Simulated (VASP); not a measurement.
Method: LDA (Ceperley-Alder, Perdew-Zunger), VASP's LDA PAW potentials (set 64) (plane waves; VASP).

Input for VASP

**POSCAR**
```
SbW
1
    2.5435400000    -6.7213950000     0.0000000000
    2.5435400000     6.7213950000     0.0000000000
    0.0000000000     0.0000000000     5.0126070000
Sb W
2 2
Direct
  0.5640000000   0.4360000000   0.2500000000
  0.4360000000   0.5640000000   0.7500000000
  0.8547500000   0.1452500000   0.2500000000
  0.1452500000   0.8547500000   0.7500000000
```

### INCAR
```
# general
SYSTEM   =  SbW
PREC     =  Accurate
ENCUT    =  300   # plane-wave cut-off (eV)
LREAL    =  .FALSE.
LASPH    =  .TRUE.   # aspherical one-centre terms

# electronic loop
EDIFF    =  1E-6   # SCF stop (eV)
NELM     =  100   # most electronic steps
ALGO     =  Normal   # blocked Davidson
LMAXMIX  =  6   # l cut-off of mixed one-centre charges

# smearing
ISMEAR   =  -1   # Fermi-Dirac
SIGMA    =  0.1   # width (eV)

# ions
ISIF     =  2   # forces and stress, cell fixed

# output
LWAVE    =  .FALSE.
LCHARG   =  .FALSE.
```

### KPOINTS
```
Regular mesh
0
G
3 3 3
```

POTCAR, in this order: Sb W_sv (LDA.64 set). Program: vasp_std.

At this cut-off the stress carries a Pulay error, which pulls relaxed volumes low. Unless said otherwise, spin-orbit coupling is left out, though it shifts the bands of the heavy elements here.

Problem. Predict the energy per atom (σ→0), pressure, largest force, band gap (on the k-mesh).

Solution. 
- energy per atom (σ→0): -4.889 eV/atom
- band gap (on the k-mesh): none (metal, semimetal or under 0.01 eV)
- pressure: -15.23 GPa
- largest force: 0.712 eV/Å

**OSZICAR**
```
...
DAV:  26    -0.198482818262E+02   -0.35747E-05   -0.35637E-05   247   0.475E-04    0.629E-03
DAV:  27    -0.198482839547E+02   -0.21285E-05   -0.21229E-05   233   0.356E-04    0.640E-03
DAV:  28    -0.198482861648E+02   -0.22101E-05   -0.22043E-05   219   0.277E-04    0.656E-03
DAV:  29    -0.198482902212E+02   -0.40563E-05   -0.40700E-05   226   0.395E-04    0.668E-03
DAV:  30    -0.198482921240E+02   -0.19028E-05   -0.19365E-05   212   0.539E-04    0.652E-03
DAV:  31    -0.198482937673E+02   -0.16434E-05   -0.17719E-05   205   0.818E-04    0.580E-03
DAV:  32    -0.198482947151E+02   -0.94779E-06   -0.96864E-06   198   0.701E-04
   1 F= -.19848295E+02 E0= -.19555028E+02  d E =-.586534E+00
```

The structure was generated: SbW was put into an ordered model structure, which need not be its known phase. The cell was not relaxed at this level and is strongly stretched, hence the large negative pressure. The run was not spin-polarised, though W atoms this far apart may carry moments, so a magnetic state may lie lower. The k-mesh is coarse (spacing up to 0.44 per Å, 2π included), so the numbers may not be converged in it. The run is one of a series of settings (GGA removed, POTCAR Sb W_sv (LDA.64 set) against the base run), some of them coarse on purpose. VASP warned that the highest band is occupied, so more bands are needed.
